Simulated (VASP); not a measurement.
VASP runs on AlAs (space group F-43m) share one base input (PBE GGA, plane waves, VASP's PBE PAW potentials (set 64)) and change the settings named in each case.

INCAR:
```
SYSTEM = AlAs
LCHARG = .FALSE.
ISIF = 2   # forces and stress, cell fixed
ALGO = Normal
LREAL = .FALSE.
LMAXMIX = 4   # l cut-off of mixed one-centre charges
NELM = 100
LASPH = .TRUE.
ENCUT = 300   # plane-wave cut-off (eV)
LWAVE = .FALSE.
GGA = PE
PREC = Accurate
EDIFF = 1E-6   # SCF stop (eV)
ISMEAR = 0
SIGMA = 0.01   # width (eV)
```

File POSCAR:
```
AlAs
1
    0.0000000000     2.8271160000     2.8271160000
    2.8271160000     0.0000000000     2.8271160000
    2.8271160000     2.8271160000     0.0000000000
Al As
1 1
Direct
  0.0000000000   0.0000000000   0.0000000000
  0.7500000000   0.7500000000   0.7500000000
```

KPOINTS:
```
Automatic mesh
0
gamma
10 10 10
0 0 0
```

POTCAR, in this order: Al As (PBE.64 set). Program: vasp_std.

```tsv
change	E(σ→0) (eV/atom)	pressure (GPa)	gap on the mesh (eV)
base run	-4.6840	3.03	1.43
GGA = PS	-5.0298	…	…
GGA_COMPAT = .FALSE., LNONCOLLINEAR = .TRUE., LSORBIT = .TRUE., MAGMOM = 0.0 0.0 0.0 0.0 0.0 0.0, program vasp_ncl	-4.6896	…	…
KPOINTS 2×2×2 Γ-centred mesh	-3.6881	8.30	1.26
```

Question: Fill in the missing entries.

Answer: 
- GGA = PS, pressure (GPa): 1.06
- GGA = PS, gap on the mesh (eV): 1.31
- GGA_COMPAT = .FALSE., LNONCOLLINEAR = .TRUE., LSORBIT = .TRUE., MAGMOM = 0.0 0.0 0.0 0.0 0.0 0.0, program vasp_ncl, pressure (GPa): 3.05
- GGA_COMPAT = .FALSE., LNONCOLLINEAR = .TRUE., LSORBIT = .TRUE., MAGMOM = 0.0 0.0 0.0 0.0 0.0 0.0, program vasp_ncl, gap on the mesh (eV): 1.33

Energies of different potentials or functionals have different zeros.

Left out are runs that ran out of time, are held back, or changed the cell or the kind of run, fixed moments of cells without a moment, rows past the twelfth, gaps on odd meshes, pressures of charged cells and columns that move by less than the noise.

The structure comes from a computed database's AlAs entry; how it stands against other phases isn't given here. The cell was not relaxed at this level, its lattice was scaled by up to 2.5 %.
